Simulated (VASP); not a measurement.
# TiSi3Ni3Sn in VASP: a series of runs

Runs on TiSi3Ni3Sn. Level: PBE. Tasks: single point.

All numbers are computed with VASP 6.6.1; they aren't measurements. Logs are shortened: lines on timing, memory, paths and dates and some standing lists are left out, and cuts for length are marked.

## (1) The cell of the first run

The cell holds a disordered packing, 16 atoms: a = 6.248 Å, b = 6.323 Å, c = 6.435 Å, α = 90.67°, β = 89.37°, γ = 91.20°.

## (2) Single point, PBE

INCAR

```
SYSTEM = TiSi3Ni3Sn
PREC = Accurate
ENCUT = 520
EDIFF = 1E-7
ISMEAR = -1
SIGMA = 0.143
LREAL = Auto
LASPH = .TRUE.
NELM = 80
ALGO = Normal
ISIF = 2
LWAVE = .FALSE.
LCHARG = .TRUE.
GGA = PE
LELF = .TRUE.
LVHAR = .TRUE.
ISYM = 0
NBANDS = 82
```

KPOINTS

```
Automatic mesh
0
Gamma
  1 1 1
  0.25 0.25 0.25
```

POSCAR

```
TiSi3Ni3Sn
1.0
    6.2479670000     -0.0655450000      0.0346490000
   -0.0655450000      6.3227860000     -0.0372930000
    0.0346490000     -0.0372930000      6.4352010000
Si Ni Sn Ti
6 6 2 2
Direct
    0.5399371453      0.9328379135      0.4273541793
    0.3432495907      0.7934638228      0.7258642568
    0.8798291083      0.2990297060      0.9806247724
    0.9181221920      0.9840687117      0.6482330324
    0.2860231179      0.2407084213      0.4093114301
    0.0956824631      0.7820764640      1.0277159448
    1.0062361927      0.5912808603      0.7941059742
    0.5959830993      0.1638328104      0.1748877150
    0.4876046097      0.4965429223      0.4758692950
    0.9933911943      0.0898571248      0.2126550562
    0.1132919791      0.8291627176      0.4325932494
    0.1574027358      0.0657096990      0.8504384967
    0.8721994362      0.4899123619      0.4076022588
    0.3997269185      0.4757397485      1.0142793713
    0.6252565377      0.8621059520     -0.0244012575
    0.5440099495      0.2402200754      0.7155765805
```

Potentials or basis: VASP PAW PBE potentials, release 64 (Si, Ni, Sn_d, Ti_sv).

The run is started by

```sh
> cat potpaw_PBE.64/Si/POTCAR potpaw_PBE.64/Ni/POTCAR potpaw_PBE.64/Sn_d/POTCAR potpaw_PBE.64/Ti_sv/POTCAR > POTCAR
> mpirun -np 1 vasp_std > vasp.out
```

OUTCAR:

```text
SYSTEM = TiSi3Ni3Sn
   PREC = Accurate
   ENCUT = 520
   EDIFF = 1E-7
   ISMEAR = -1
   LREAL = Auto
   LASPH = .TRUE.
   NELM = 80
   ISIF = 2
   GGA = PE
   ISYM = 0

 ion  position               nearest neighbor table
   1  0.540  0.933  0.427-   8 2.22   2 2.43   5 2.54  16 2.67  11 2.73   4 2.78   9 2.79  15 2.98

   2  0.343  0.793  0.726-  12 2.23  11 2.40  15 2.43   1 2.43   6 2.47   7 2.48   9 2.63  14 2.78
                             4 2.99
   3  0.880  0.299  0.981-  10 2.14   8 2.31   7 2.33  12 2.44  16 2.74   4 2.92  13 2.99  14 3.23
                            14 3.42
   4  0.918  0.984  0.648-  12 2.05  11 2.09   7 2.73   1 2.78  15 2.88  16 2.90   3 2.92  10 2.92
                             2 2.99   6 3.00
   5  0.286  0.241  0.409-   9 2.07  10 2.41   8 2.49   1 2.54  16 2.56  11 2.80  14 3.03  13 3.06

   6  0.096  0.782  0.028-   7 1.99  12 2.16  10 2.37   2 2.47  11 2.62  14 2.74   4 3.00  15 3.02
                            13 3.36
   7  0.006  0.591  0.794-   6 1.99   3 2.33   2 2.48  13 2.70   4 2.73  11 2.85  14 2.96
   8  0.596  0.164  0.175-   1 2.22  15 2.30   3 2.31   5 2.49  10 2.55  14 2.58   9 2.93  13 3.05

   9  0.488  0.497  0.476-   5 2.07  16 2.29  13 2.44   2 2.63   1 2.79   8 2.93  14 3.03
  10  0.993  0.090  0.213-   3 2.14  11 2.33   6 2.37   5 2.41  12 2.54   8 2.55   4 2.92  13 2.92

  11  0.113  0.829  0.433-   4 2.09  10 2.33   2 2.40  13 2.60   6 2.62   1 2.73   5 2.80   7 2.85
                            12 3.07
  12  0.157  0.066  0.850-   4 2.05   6 2.16   2 2.23   3 2.44  10 2.54  16 2.77  11 3.07  14 3.15

  13  0.872  0.490  0.408-   9 2.44  11 2.60   7 2.70  10 2.92   3 2.99   8 3.05   5 3.06  16 3.24
                             6 3.36
  14  0.400  0.476  0.014-   8 2.58  16 2.58   6 2.74   2 2.78  15 2.81   7 2.96   9 3.03   5 3.03
                            12 3.15   3 3.23   3 3.42
  15  0.625  0.862  0.976-   8 2.30   2 2.43  14 2.81   4 2.88   1 2.98   6 3.02
  16  0.544  0.240  0.716-   9 2.29   5 2.56  14 2.58   1 2.67   3 2.74  12 2.77   4 2.90  13 3.24

IMPORTANT INFORMATION: All symmetrisations will be switched off!
NOSYMM: (Re-)initialisation of all symmetry stuff for point group C_1.

----------------------------------------------------------------------------------------

                                     Primitive cell

  volume of cell :     254.1760

  direct lattice vectors                    reciprocal lattice vectors
     6.247967000 -0.065545000  0.034649000     0.160074144  0.001654378 -0.000852299
    -0.065545000  6.322786000 -0.037293000     0.001654378  0.158180633  0.000907774
     0.034649000 -0.037293000  6.435201000    -0.000852299  0.000907774  0.155405151

  length of vectors
     6.248406864  6.323235700  6.435402336     0.160084961  0.158191888  0.155410140

  position of ions in fractional coordinates (direct lattice)
[... 95 lines left out ...]
   NUPDOWN=      -1.0000    fix difference up-down
   EMIN   =  10.00;   EMAX   =-10.00  energy-range for DOS
   EFERMI =   0.00;   METHOD = LEGACY
   ISMEAR =    -1;   SIGMA  =   0.14  broadening in eV -4-tet -1-fermi 0-gaus
   EFERMI_NEDOS =   21; number of points for ismear=-14 and -15
   IALGO  =     38    algorithm
   IMIX   =      4    mixing-type and parameters
     AMIX     =   0.40;   BMIX     =  1.00
     AMIX_MAG =   1.60;   BMIX_MAG =  1.00
  volume/ion in A,a.u.               =      15.89       107.20
  Fermi-wavevector in a.u.,A,eV,Ry     =   1.329055  2.511550 24.033156  1.766387
  Thomas-Fermi vector in A             =   2.458246
   LORBIT       =      0    0 simple, 1 ext, 2 COOP (PROOUT), +10 PAW based schemes
   GGA     = PE    functional components
   LHFCALC =     F    Hartree Fock is set to
   AEXX    =    0.0000 exact exchange contribution
   IVDW    =     0    specifies the selected vdW correction
   LEPSILON=     F    determine dielectric tensor
   LRPA    =     F    only Hartree local field effects (RPA)
 non-spin polarized calculation
  energy-cutoff  :      520.00
  volume of cell :      254.18
 maximum number of plane-waves:      6840
 NGX is ok and might be reduce to    48
   NGX = 23   NGY = 23   NGZ = 23

 number of electron     136.0000026 magnetization

 Free energy of the ion-electron system (eV)
  ---------------------------------------------------
  ext. energy  EPLUGINS =         0.00000000
  ---------------------------------------------------
  free energy    TOTEN  =       -88.45864614 eV

  energy without entropy =      -87.83229379  energy(sigma->0) =      -88.14546996

 E-fermi :   8.4006     XC(G=0): -11.2256

 val. band max:        8.2645613444   @ k =   0.2500   0.2500   0.2500
 cond. band min:       8.5858838205   @ k =   0.2500   0.2500   0.2500
 fundamental gap:      0.3213224761
 Fermi energy:         8.4006333664

 k-point     1 :       0.2500    0.2500    0.2500
  band No.  band energies     occupation
      1     -48.8911      2.00000
      2     -48.5900      2.00000
      3     -25.2355      2.00000
      4     -25.1699      2.00000
      5     -25.1063      2.00000
      6     -24.9684      2.00000
[... 72 lines left out ...]
     79      10.4535      0.00000
     80      10.5695      0.00000
 [bands above 80 left out]

------------------------ aborting loop because EDIFF is reached ----------------------------------------

  FORCE on cell =-STRESS in cart. coord.  units (eV):
  Direction    XX          YY          ZZ          XY          YZ          ZX
  --------------------------------------------------------------------------------------
  -------------------------------------------------------------------------------------
  Total        9.3614561      2.7323990      6.4894853     -5.3102085     -1.3938380     -0.9698306
  in kB       59.0091583     17.2234495     40.9059295    -33.4724566     -8.7859415     -6.1132466
  external PRESSURE =      39.0461791 kB  Pullay stress =       0.0000000 kB

 VOLUME and BASIS-vectors are now :
 -----------------------------------------------------------------------------
  energy-cutoff  :      520.00
  volume of cell :      254.18
      direct lattice vectors                 reciprocal lattice vectors
     6.247967000 -0.065545000  0.034649000     0.160074144  0.001654378 -0.000852299
    -0.065545000  6.322786000 -0.037293000     0.001654378  0.158180633  0.000907774
     0.034649000 -0.037293000  6.435201000    -0.000852299  0.000907774  0.155405151

 POSITION                                       TOTAL-FORCE (eV/Angst)
 -----------------------------------------------------------------------------------
      3.32717      5.84681      2.73403         0.239878     -0.737664      0.122129
      2.11775      4.96733      4.65338         0.225067     -0.778536     -1.596895
      5.51152      1.79646      6.32985        -0.444180      0.413469     -1.537883
      5.69436      6.13770      4.16662        -2.809665      0.249592     -0.644532
      1.78547      1.48794      2.63494        -1.891059     -2.486845     -0.968103
      0.54752      4.93760      0.15251        -0.498506      1.534388      4.265654
[... 8 lines left out ...]
      3.88388      5.37355      6.26769         1.917357      0.031462      0.117069
      3.40801      1.45652      4.61477         1.526410     -1.738392     -0.723276
 -----------------------------------------------------------------------------------
    total drift:                                0.009509     -0.041598     -0.006538

  FREE ENERGIE OF THE ION-ELECTRON SYSTEM (eV)
  ---------------------------------------------------
  free  energy   TOTEN  =       -88.4586461399 eV

  energy  without entropy=      -87.8322937867  energy(sigma->0) =      -88.14546996
```

OSZICAR:

```text
N       E                     dE             d eps       ncg     rms          rms(c)
DAV:   1     0.143322833015E+04    0.14332E+04   -0.59213E+04   164   0.214E+03
DAV:   2     0.146643079697E+03   -0.12866E+04   -0.12573E+04   164   0.586E+02
DAV:   3    -0.739171349978E+02   -0.22056E+03   -0.21136E+03   188   0.228E+02
[... 16 lines left out ...]
DAV:  20    -0.884586568251E+02   -0.44907E-05   -0.10158E-04   248   0.103E-01    0.373E-02
DAV:  21    -0.884586491942E+02    0.76309E-05   -0.57804E-05   240   0.109E-01    0.201E-02
DAV:  22    -0.884586471884E+02    0.20059E-05   -0.81876E-06   232   0.224E-02    0.104E-02
DAV:  23    -0.884586461700E+02    0.10184E-05   -0.36762E-06   232   0.172E-02    0.265E-03
DAV:  24    -0.884586461399E+02    0.30022E-07   -0.94382E-07   168   0.748E-03
   1 F= -.88458646E+02 E0= -.88145470E+02  d E =-.626352E+00
```

Run time: 2.4 min. Hardware: 1 thread of AMD EPYC 7R13, shared host; peak memory 0.3 GiB.

Results:

* Free energy: -88.4586 eV
* Pressure: 3.9 GPa
* Largest force: 4.561 eV/Å

Forces on the atoms (eV/Å):
```
Si   0.240 -0.738  0.122
Si   0.225 -0.779 -1.597
Si  -0.444  0.413 -1.538
Si  -2.810  0.250 -0.645
Si  -1.891 -2.487 -0.968
Si  -0.499  1.534  4.266
Ni  -1.087 -1.884 -2.314
Ni  -0.597  0.757  0.420
Ni  -0.470  3.483 -0.399
Ni   0.234  0.096  1.396
Ni   1.758 -1.539 -0.488
Ni   1.930  2.478  1.400
Sn   0.637 -0.178 -0.315
Sn  -0.669  0.301  1.266
Ti   1.917  0.031  0.117
Ti   1.526 -1.738 -0.723
```

Levels at points of the mesh, in eV from the Fermi level:
| k point | band 64 | band 65 | band 66 | band 67 | band 68 | band 69 | band 70 | band 71 | band 72 | band 73 |
| --- | --- | --- | --- | --- | --- | --- | --- | --- | --- | --- |
| (0.25, 0.25, 0.25) | -0.76 | -0.72 | -0.51 | -0.38 | -0.14 | 0.19 | 0.30 | 0.44 | 0.58 | 0.91 |

Caveat: the k points lie up to 1.01 Å⁻¹ apart; the atoms stand as in a frame of molecular dynamics; spin-orbit coupling is left out, which moves the levels of the heavy elements. Spin polarisation is off, so any magnetic state and its effect on volume and gap are missing.

(Continued in part 2 of 2.)
